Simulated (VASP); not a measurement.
# YHg (Pm-3m) in VASP: single point with RPBE

Aim: the single point of YHg with RPBE.

Everything below comes from runs of VASP 6.6.1. Logs are shortened: lines on timing, memory, paths and dates and some standing lists are left out, and cuts for length are marked.

## Step 1: The cell of the first run

Symmetry: Pm-3m, No. 221, cubic system. Conventional cell: a = 3.682 Å, b = 3.682 Å, c = 3.682 Å, α = 90.00°, β = 90.00°, γ = 90.00°. Within 4.2 Å of Y (site symmetry m-3m) lie 8 Hg at 3.19 Å and 6 Y at 3.68 Å. Hg (site symmetry m-3m) has 8 Y at 3.19 Å and 6 Hg at 3.68 Å within 4.2 Å.

## Step 2: Single point, RPBE

The input, INCAR:

```
PREC = Accurate ; ENCUT = 500
EDIFF = 1E-6 ; ISMEAR = 0
SIGMA = 0.05 ; LREAL = False
LASPH = True ; NELM = 120
ALGO = Normal ; ISIF = 2
LWAVE = False ; LCHARG = False
GGA = RP ; NBANDS = 18
GGA_COMPAT = False
```

The input, KPOINTS:

```
regular mesh
0
Gamma
  10 10 10
```

The input, POSCAR:

```
YHg
1.0
    3.6820017071      0.0000000000      0.0000000000
    0.0000000000      3.6820017071      0.0000000000
    0.0000000000      0.0000000000      3.6820017071
Y Hg
1 1
Direct
    0.0000000000      0.0000000000      0.0000000000
    0.5000000000      0.5000000000      0.5000000000
```

Potentials or basis: VASP PAW PBE potentials, release 64 (Y_sv, Hg).

The run is started by

```console
$ cat potpaw_PBE.64/Y_sv/POTCAR potpaw_PBE.64/Hg/POTCAR > POTCAR
$ mpirun -np 1 vasp_std > vasp.out
```

OUTCAR:

```text
PREC = Accurate
   ENCUT = 500
   EDIFF = 1E-6
   ISMEAR = 0
   LREAL = False
   LASPH = True
   NELM = 120
   ISIF = 2
   GGA = RP

 ion  position               nearest neighbor table
   1  0.000  0.000  0.000-   2 3.19   2 3.19   2 3.19   2 3.19   2 3.19   2 3.19   2 3.19   2 3.19

   2  0.500  0.500  0.500-   1 3.19   1 3.19   1 3.19   1 3.19   1 3.19   1 3.19   1 3.19   1 3.19

  LATTYP: Found a simple cubic cell.
 ALAT       =     3.6820017071

  Lattice vectors:

 A1 = (   3.6820017071,   0.0000000000,   0.0000000000)
 A2 = (   0.0000000000,   3.6820017071,   0.0000000000)
 A3 = (   0.0000000000,   0.0000000000,   3.6820017071)

Analysis of symmetry for initial positions (statically):
=====================================================================
 Subroutine PRICEL returns:
 Original cell was already a primitive cell.

 Routine SETGRP: Setting up the symmetry group for a
 simple cubic supercell.

 Subroutine GETGRP returns: Found 48 space group operations
 (whereof 48 operations were pure point group operations)
 out of a pool of 48 trial point group operations.

The static configuration has the point symmetry O_h .

Analysis of symmetry for dynamics (positions and initial velocities):
=====================================================================
 Subroutine PRICEL returns:
 Original cell was already a primitive cell.

 Routine SETGRP: Setting up the symmetry group for a
 simple cubic supercell.

 Subroutine GETGRP returns: Found 48 space group operations
 (whereof 48 operations were pure point group operations)
 out of a pool of 48 trial point group operations.

The dynamic configuration has the point symmetry O_h .

 Subroutine INISYM returns: Found 48 space group operations
 (whereof 48 operations are pure point group operations),
 and found     1 'primitive' translations

----------------------------------------------------------------------------------------

                                     Primitive cell

  volume of cell :      49.9174

  direct lattice vectors                    reciprocal lattice vectors
     3.682001707  0.000000000  0.000000000     0.271591400  0.000000000  0.000000000
     0.000000000  3.682001707  0.000000000     0.000000000  0.271591400  0.000000000
     0.000000000  0.000000000  3.682001707     0.000000000  0.000000000  0.271591400

  length of vectors
     3.682001707  3.682001707  3.682001707     0.271591400  0.271591400  0.271591400

[... 79 lines left out ...]
   NELM   =    120;   NELMIN=  2; NELMDL= -5     # of ELM steps
   EDIFF  = 0.1E-05   stopping-criterion for ELM
   LREAL  =      F    real-space projection
   EDIFFG = 0.1E-04   stopping-criterion for IOM
   NSW    =      0    number of steps for IOM
   IBRION =     -1    ionic relax: 0-MD 1-quasi-New 2-CG
   NFREE  =      0    steps in history (QN), initial steepest desc. (CG)
   ISIF   =      2    stress and relaxation
   ISYM   =      2    0-nonsym 1-usesym 2-fastsym
   POTIM  = 0.5000    time-step for ionic-motion
   TEBEG  =    0.0;   TEEND  =   0.0 temperature during run
   PSTRESS=    0.0 pullay stress
   NELECT =      23.0000    total number of electrons
   NUPDOWN=      -1.0000    fix difference up-down
   EMIN   =  10.00;   EMAX   =-10.00  energy-range for DOS
   EFERMI =   0.00;   METHOD = LEGACY
   ISMEAR =     0;   SIGMA  =   0.05  broadening in eV -4-tet -1-fermi 0-gaus
   EFERMI_NEDOS =   21; number of points for ismear=-14 and -15
   IALGO  =     38    algorithm
   IMIX   =      4    mixing-type and parameters
     AMIX     =   0.40;   BMIX     =  1.00
     AMIX_MAG =   1.60;   BMIX_MAG =  1.00
  volume/ion in A,a.u.               =      24.96       168.43
  Fermi-wavevector in a.u.,A,eV,Ry     =   1.264446  2.389456 21.753301  1.598822
  Thomas-Fermi vector in A             =   2.397750
   LORBIT       =      0    0 simple, 1 ext, 2 COOP (PROOUT), +10 PAW based schemes
   GGA     = RP    functional components
   LHFCALC =     F    Hartree Fock is set to
   AEXX    =    0.0000 exact exchange contribution
   IVDW    =     0    specifies the selected vdW correction
   LEPSILON=     F    determine dielectric tensor
   LRPA    =     F    only Hartree local field effects (RPA)
 non-spin polarized calculation
 Gauss-broadening in eV      SIGMA  =   0.05
  energy-cutoff  :      500.00
  volume of cell :       49.92
 maximum number of plane-waves:      1328
 NGX is ok and might be reduce to    28
   NGX = 13   NGY = 13   NGZ = 13

 number of electron      23.0000003 magnetization

 Free energy of the ion-electron system (eV)
  ---------------------------------------------------
  ext. energy  EPLUGINS =         0.00000000
  ---------------------------------------------------
  free energy    TOTEN  =        -6.77207823 eV

  energy without entropy =       -6.76940850  energy(sigma->0) =       -6.77074337

 E-fermi :   4.1922     XC(G=0): -10.5092

 val. band max:        4.1818689049   @ k =   0.4000   0.2000   0.2000
 cond. band min:       4.1984084000   @ k =   0.5000   0.0000   0.0000
 fundamental gap:      0.0165394951
 Fermi energy:         4.1922282625

 k-point     1 :       0.0000    0.0000    0.0000
  band No.  band energies     occupation
      1     -39.1153      2.00000
      2     -18.9923      2.00000
      3     -18.9923      2.00000
      4     -18.9923      2.00000
      5      -3.8063      2.00000
      6      -3.6330      2.00000
[... 481 lines left out ...]
      5      -3.4661      2.00000
      6      -3.3220      2.00000
[... 10 lines left out ...]
     17      10.8032      0.00000
     18      11.9210      0.00000

 [... further k-points ...]

------------------------ aborting loop because EDIFF is reached ----------------------------------------

  FORCE on cell =-STRESS in cart. coord.  units (eV):
  Direction    XX          YY          ZZ          XY          YZ          ZX
  --------------------------------------------------------------------------------------
  -------------------------------------------------------------------------------------
  Total        1.4992469      1.4992469      1.4992469     -0.0000000      0.0000000      0.0000000
  in kB       48.1206845     48.1206845     48.1206845     -0.0000000      0.0000000      0.0000000
  external PRESSURE =      48.1206845 kB  Pullay stress =       0.0000000 kB

 VOLUME and BASIS-vectors are now :
 -----------------------------------------------------------------------------
  energy-cutoff  :      500.00
  volume of cell :       49.92
      direct lattice vectors                 reciprocal lattice vectors
     3.682001707  0.000000000  0.000000000     0.271591400  0.000000000  0.000000000
     0.000000000  3.682001707  0.000000000     0.000000000  0.271591400  0.000000000
     0.000000000  0.000000000  3.682001707     0.000000000  0.000000000  0.271591400

 POSITION                                       TOTAL-FORCE (eV/Angst)
 -----------------------------------------------------------------------------------
      0.00000      0.00000      0.00000         0.000000      0.000000      0.000000
      1.84100      1.84100      1.84100         0.000000      0.000000      0.000000
 -----------------------------------------------------------------------------------
    total drift:                                0.000000      0.000000      0.000000

  FREE ENERGIE OF THE ION-ELECTRON SYSTEM (eV)
  ---------------------------------------------------
  free  energy   TOTEN  =        -6.7720782291 eV

  energy  without entropy=       -6.7694085046  energy(sigma->0) =       -6.77074337
```

OSZICAR:

```text
N       E                     dE             d eps       ncg     rms          rms(c)
DAV:   1     0.127473005708E+03    0.12747E+03   -0.11490E+04  2016   0.119E+03
DAV:   2    -0.246337779102E+01   -0.12994E+03   -0.12627E+03  2184   0.295E+02
DAV:   3    -0.707860339683E+01   -0.46152E+01   -0.45731E+01  2934   0.480E+01
DAV:   4    -0.714852979663E+01   -0.69926E-01   -0.69784E-01  2418   0.500E+00
DAV:   5    -0.714966649325E+01   -0.11367E-02   -0.11356E-02  2540   0.478E-01    0.283E+01
DAV:   6    -0.682925085784E+01    0.32042E+00   -0.54929E-01  2234   0.659E+00    0.176E+01
DAV:   7    -0.677866753922E+01    0.50583E-01   -0.50703E-01  2308   0.480E+00    0.276E+00
DAV:   8    -0.677341673128E+01    0.52508E-02   -0.40889E-02  2288   0.138E+00    0.535E-01
DAV:   9    -0.677204403926E+01    0.13727E-02   -0.84073E-03  2342   0.633E-01    0.123E-01
DAV:  10    -0.677206136224E+01   -0.17323E-04   -0.42748E-04  2340   0.124E-01    0.426E-02
DAV:  11    -0.677207754736E+01   -0.16185E-04   -0.21527E-05  2430   0.371E-02    0.942E-03
DAV:  12    -0.677207822911E+01   -0.68175E-06   -0.15636E-06  1826   0.106E-02
   1 F= -.67720782E+01 E0= -.67707434E+01  d E =-.266972E-02
```

Run time: 58 s. Hardware: 1 thread of Intel Xeon 8481C, shared host; peak memory 0.21 GiB.

Results:

```yaml
Free_energy: -6.7721 eV
Pressure: 4.8 GPa
Band_gap_on_the_k_mesh: zero (an odd number of electrons rules out a gap without spin polarisation)
```

Caveat: the cell stands under pressure; the PAW data sets were made with another functional, which shifts forces and pressure a little; spin-orbit coupling is left out, which moves the levels of the heavy elements.
